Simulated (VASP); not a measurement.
# Zr₅S₁₂: nudged elastic band

Zr₅S₁₂, defect, 17 atoms in the cell. PBE, nudged elastic band; PAW potentials Zr_sv, S (PBE set).

Path: a Zr atom hops into a neighbouring Zr vacancy; Moving images: 3; Length of the hop (Å): 3.691; Charge of the cell: -4.

## Input

INCAR.step1:
```
SYSTEM = Zr5S12
PREC = Normal ; ENCUT = 300
EDIFF = 1E-6 ; ISMEAR = 0
SIGMA = 0.05 ; LREAL = .FALSE.
LASPH = .TRUE. ; NELM = 100
ALGO = Normal ; LWAVE = .FALSE.
LCHARG = .FALSE. ; ISYM = 0
NELECT = 136.0 ; IBRION = 2
NSW = 100 ; ISIF = 2
EDIFFG = -0.02 ; POTIM = 0.5
KPAR = 6
```

INCAR.step3, as INCAR.step1 but for:
```
- IBRION = 2
- ISIF = 2
- EDIFFG = -0.02
- POTIM = 0.5
- KPAR = 6
+ IBRION = 1
+ POTIM = 0.3
+ EDIFFG = -0.05
+ SPRING = -5
+ IMAGES = 3
+ KPAR = 2
```

KPOINTS:
```
k-points
0
Gamma
  2 2 3
```

00/POSCAR:
```
Zr5S12
1.0
    7.3827650996      0.0000000000      0.0000000000
   -5.5370738247      9.5904931896      0.0000000000
    0.0000000000      0.0000000000      6.0410770100
Zr S
5 12
Direct
    0.0006091114      0.3226797453      0.9927086720
    0.9993909456      0.6773202686      0.0072913276
    0.4999999998      0.0000000078      0.0000000045
    0.4849040445      0.3213462648      0.9888217811
    0.5150959332      0.6786537314      0.0111782308
    0.1843060290      0.2422091144      0.2428499759
    0.1629088954      0.5533786513      0.2302948132
    0.1741006766      0.8864734049      0.2351167287
    0.6663004859      0.2229664526      0.2403636872
    0.6675649148      0.5559463162      0.2408439250
    0.6539493848      0.8851441996      0.2384685626
    0.3460506055      0.1148558008      0.7615314523
    0.3324350834      0.4440536568      0.7591560514
    0.3336995379      0.7770335608      0.7596363269
    0.8258993031      0.1135265878      0.7648832683
    0.8370910748      0.4466213381      0.7697051946
    0.8156939739      0.7577908987      0.7571499980
```

01/POSCAR:
```
Zr5S12
1.0
    7.3827650996      0.0000000000      0.0000000000
   -5.5370738247      9.5904931896      0.0000000000
    0.0000000000      0.0000000000      6.0410770100
Zr S
5 12
Direct
    0.0006421589      0.2536238922      0.9964267426
    0.9993809982      0.6762313386      0.0031839266
    0.4994778336      0.0067765512      0.0033556036
    0.4939248007      0.3312283657      0.9917043263
    0.5059661987      0.6767955707      0.0050590457
    0.2020755369      0.2419214168      0.2719501728
    0.1686742122      0.5649322793      0.2344573439
    0.1703387064      0.8916993644      0.2339550853
    0.6573309143      0.2263707245      0.2450832603
    0.6675106249      0.5620164675      0.2408357860
    0.6567503934      0.8911632394      0.2397172357
    0.3433587894      0.1192150470      0.7603412029
    0.3427142138      0.4540117463      0.7543849288
    0.3332268672      0.7826969565      0.7595982045
    0.8026010962      0.0987733694      0.7319382792
    0.8338435243      0.4525120684      0.7673283034
    0.8221831304      0.7700316021      0.7606805524
```

02/POSCAR:
```
Zr5S12
1.0
    7.3827650996      0.0000000000      0.0000000000
   -5.5370738247      9.5904931896      0.0000000000
    0.0000000000      0.0000000000      6.0410770100
Zr S
5 12
Direct
   -0.0008114796      0.1760587654      1.0002167117
    0.9992861894      0.6770915690      0.0000834748
    0.4995443767      0.0130775500      0.0056652289
    0.5001999538      0.3395648313      0.9942298068
    0.5018694901      0.6774901859      0.0001147036
    0.2137999848      0.2527624097      0.2900467999
    0.1732399176      0.5736406189      0.2367761771
    0.1678195479      0.8960050905      0.2334412911
    0.6572217698      0.2305401502      0.2421652994
    0.6674784791      0.5664281534      0.2406653078
    0.6569830848      0.8943939970      0.2424159853
    0.3427541046      0.1222651269      0.7579058443
    0.3429835546      0.4584583181      0.7578016874
    0.3324172440      0.7862576407      0.7594551058
    0.7861328853      0.0999849959      0.7096426641
    0.8323422681      0.4568612560      0.7667466730
    0.8267386286      0.7791193409      0.7626272389
```

03/POSCAR:
```
Zr5S12
1.0
    7.3827650996      0.0000000000      0.0000000000
   -5.5370738247      9.5904931896      0.0000000000
    0.0000000000      0.0000000000      6.0410770100
Zr S
5 12
Direct
   -0.0007225463      0.0992554477      1.0036018971
    1.0005451813      0.6767756330     -0.0031745755
    0.5060629768      0.0216993416      0.0082904483
    0.5005076225      0.3461489402      0.9966389806
    0.4942297651      0.6762520693     -0.0050470455
    0.1973857526      0.2541563359      0.2680289004
    0.1778186924      0.5829038066      0.2392783972
    0.1661668855      0.9004270135      0.2326849375
    0.6566421367      0.2337190798      0.2396597791
    0.6667655380      0.5702294742      0.2404108618
    0.6572772350      0.8989235969      0.2456374992
    0.3426646955      0.1265633107      0.7549217852
    0.3432494445      0.4617765212      0.7602994605
    0.3324815787      0.7909102242      0.7591721141
    0.7979249721      0.1110157224      0.7280365062
    0.8296716079      0.4612400148      0.7660581719
    0.8313284610      0.7880034681      0.7655018818
```

04/POSCAR:
```
Zr5S12
1.0
    7.3827650996      0.0000000000      0.0000000000
   -5.5370738247      9.5904931896      0.0000000000
    0.0000000000      0.0000000000      6.0410770100
Zr S
5 12
Direct
   -0.0006092884      0.0302613730      1.0072915072
    1.0006091947      0.6756209661     -0.0072915107
    0.5150956561      0.0315947648      0.0111785935
    0.5000000082      0.3529411572      0.9999999863
    0.4849043734      0.6742875951     -0.0111786373
    0.1741006503      0.2394147939      0.2351165407
    0.1843067327      0.5951509079      0.2428501204
    0.1629086528      0.9063197065      0.2302945497
    0.6539494722      0.2380854065      0.2384686444
    0.6663006387      0.5759078109      0.2403639608
    0.6675648488      0.9088874882      0.2408441293
    0.3336993246      0.1299745214      0.7596360223
    0.3460505356      0.4677969450      0.7615313440
    0.3324351468      0.7969948941      0.7591559089
    0.8156932745      0.1107314266      0.7571499300
    0.8258993965      0.4664675791      0.7648834603
    0.8370913821      0.7995626637      0.7697054503
```

POSCAR.step1:
```
Zr5S12
1.0
    7.3827650996      0.0000000000      0.0000000000
   -5.5370738247      9.5904931896      0.0000000000
    0.0000000000      0.0000000000      6.0410770100
Zr S
5 12
Direct
    0.0000000000      0.3333333333      0.0000000000
    0.0000000000      0.6666666667      0.0000000000
    0.5000000000      0.0000000000      0.0000000000
    0.5000000000      0.3333333333      0.0000000000
    0.5000000000      0.6666666667      0.0000000000
    0.1666666666      0.2222222222      0.2379099700
    0.1666666666      0.5555555556      0.2379099700
    0.1666666666      0.8888888889      0.2379099700
    0.6666666666      0.2222222222      0.2379099700
    0.6666666666      0.5555555556      0.2379099700
    0.6666666666      0.8888888889      0.2379099700
    0.3333333334      0.1111111111      0.7620900300
    0.3333333334      0.4444444444      0.7620900300
    0.3333333333      0.7777777778      0.7620900300
    0.8333333333      0.1111111111      0.7620900300
    0.8333333333      0.4444444444      0.7620900300
    0.8333333333      0.7777777778      0.7620900300
```

POSCAR.step2:
```
Zr5S12
1.0
    7.3827650996      0.0000000000      0.0000000000
   -5.5370738247      9.5904931896      0.0000000000
    0.0000000000      0.0000000000      6.0410770100
Zr S
5 12
Direct
    0.0000000000      0.0000000000      0.0000000000
    0.0000000000      0.6666666667      0.0000000000
    0.5000000000      0.0000000000      0.0000000000
    0.5000000000      0.3333333333      0.0000000000
    0.5000000000      0.6666666667      0.0000000000
    0.1666666666      0.2222222222      0.2379099700
    0.1666666666      0.5555555556      0.2379099700
    0.1666666666      0.8888888889      0.2379099700
    0.6666666666      0.2222222222      0.2379099700
    0.6666666666      0.5555555556      0.2379099700
    0.6666666666      0.8888888889      0.2379099700
    0.3333333334      0.1111111111      0.7620900300
    0.3333333334      0.4444444444      0.7620900300
    0.3333333333      0.7777777778      0.7620900300
    0.8333333333      0.1111111111      0.7620900300
    0.8333333333      0.4444444444      0.7620900300
    0.8333333333      0.7777777778      0.7620900300
```

Commands (each step's output is kept before the next begins):
```
cat potpaw_PBE.64/Zr_sv/POTCAR potpaw_PBE.64/S/POTCAR > POTCAR
cp INCAR.step1 INCAR
cp POSCAR.step1 POSCAR
mpirun -np 6 vasp_std > vasp.out
cp POSCAR.step2 POSCAR
mpirun -np 6 vasp_std > vasp.out
# 00 and 04 hold the relaxed ends; the images between are interpolated (pair-distance (IDPP))
cp INCAR.step3 INCAR
mpirun -np 6 vasp_std > vasp.out
```

## Result

- Barrier (eV): 1.951
- Barrier of the reverse step (eV): 1.951
- Energy of the second end over the first (eV): 0.000
- Top of the path (share of its length): 0.47
- Length of the path (Å): 5.06
- Steps of the band: 36
- Ionic steps, all stages: 68
- Electronic steps, all stages: 1151

Energy along the relaxed band:

| Image | Distance along the path (Å) | Energy above the first end (eV) | Slope along the path (eV/Å) | Largest force across the path (eV/Å) |
|---|---|---|---|---|
| 0 | 0.000 | 0.000 | relaxed end |  |
| 1 | 1.267 | 1.149 | 1.511 | 0.030 |
| 2 | 2.534 | 1.942 | -0.143 | 0.025 |
| 3 | 3.798 | 1.168 | -1.464 | 0.044 |
| 4 | 5.057 | -0.000 | relaxed end |  |

The cell is ZrS2 (18 atoms) with one Zr atom missing.

No image sits on the top: the highest one reads 1.942 eV, and the cubic through energies and slopes puts the barrier at 1.951 eV.

The two ends have the same energy within 0.01 eV.

Limits: the cell holds 17 atoms, so the vacancy or interstitial meets its own images and the barrier isn't that of a lone defect; the cell is charged against a uniform background; the barrier compares two equally charged cells.

VASP 6.6.1 took 1194 s on 6 cores (Intel Xeon Platinum 8488C (Sapphire Rapids)), a shared host.
